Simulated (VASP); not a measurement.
Set up this calculation in VASP 6.6.1, as the native input.

- Task: single point
- Functional: r2SCAN
- Potentials or basis: VASP PAW PBE potentials, release 64 (La, Bi_d)
- Cutoff: 520 eV
- k mesh: 6 × 6 × 4
- Occupations: fermi-dirac, width 0.02 eV
- Spin: no spin polarisation
- Dipole correction: no
- Further INCAR settings: ALGO = Normal; EDIFF = 1e-06; NBANDS = 34

LaBi:

```xyz
4
Lattice="5.4220 0.0000 0.0000 -2.7110 4.6956 0.0000 0.0000 0.0000 6.3393" Properties=species:S:1:pos:R:3 pbc="T T T"
La    0.0000    3.1304    1.5848
La    2.7110    1.5652    4.7545
Bi    2.7110    1.5652    1.5848
Bi    0.0000    3.1304    4.7545
```

The cell was built by a generator and needn't be a form met in nature.

The cell isn't the ideal one: hydrostatic strain -3.9%.

The input as run:

POSCAR

```
LaBi
1.0
    5.4220277769      0.0000000000      0.0000000000
   -2.7110138884      4.6956137948      0.0000000000
    0.0000000000      0.0000000000      6.3393137818
La Bi
2 2
Direct
    0.3333333333      0.6666666667      0.2500000000
    0.6666666667      0.3333333333      0.7500000000
    0.6666666667      0.3333333333      0.2500000000
    0.3333333333      0.6666666667      0.7500000000
```

INCAR.step1

```
PREC = Accurate ; ENCUT = 520
ISMEAR = -1 ; SIGMA = 0.02
LREAL = F ; LASPH = T
NELM = 60 ; NBANDS = 34
GGA = PE ; ALGO = Normal
EDIFF = 1E-4 ; LWAVE = T
LCHARG = F
```

INCAR.step2

```
PREC = Accurate ; ENCUT = 520
EDIFF = 1E-6 ; ISMEAR = -1
SIGMA = 0.02 ; LREAL = F
LASPH = T ; NELM = 60
ALGO = Normal ; ISIF = 2
LWAVE = F ; LCHARG = F
METAGGA = R2SCAN ; LMIXTAU = T
NBANDS = 34 ; ISTART = 1
```

KPOINTS

```
Automatic mesh
0
Gamma
  6 6 4
```

Potentials or basis: VASP PAW PBE potentials, release 64 (La, Bi_d).

Run with:

```console
$ cat potpaw_PBE.64/La/POTCAR potpaw_PBE.64/Bi_d/POTCAR > POTCAR
$ cp INCAR.step1 INCAR
$ mpirun -np 1 vasp_std > vasp.out
$ cp INCAR.step2 INCAR
$ mpirun -np 1 vasp_std > vasp.out
```

It gave:

| Quantity | Value |
| --- | --- |
| Pressure | 5.7 GPa |
| Band gap on the k mesh | none (metal or under the smearing width) |

Caveat: the PAW data sets were made with another functional, which shifts forces and pressure a little; spin-orbit coupling is left out, which moves the levels of the heavy elements.

It took 6.2 min on 1 thread of Intel(R) Xeon(R) 6975P-C (Granite Rapids) (shared host), peak memory 0.35 GiB.
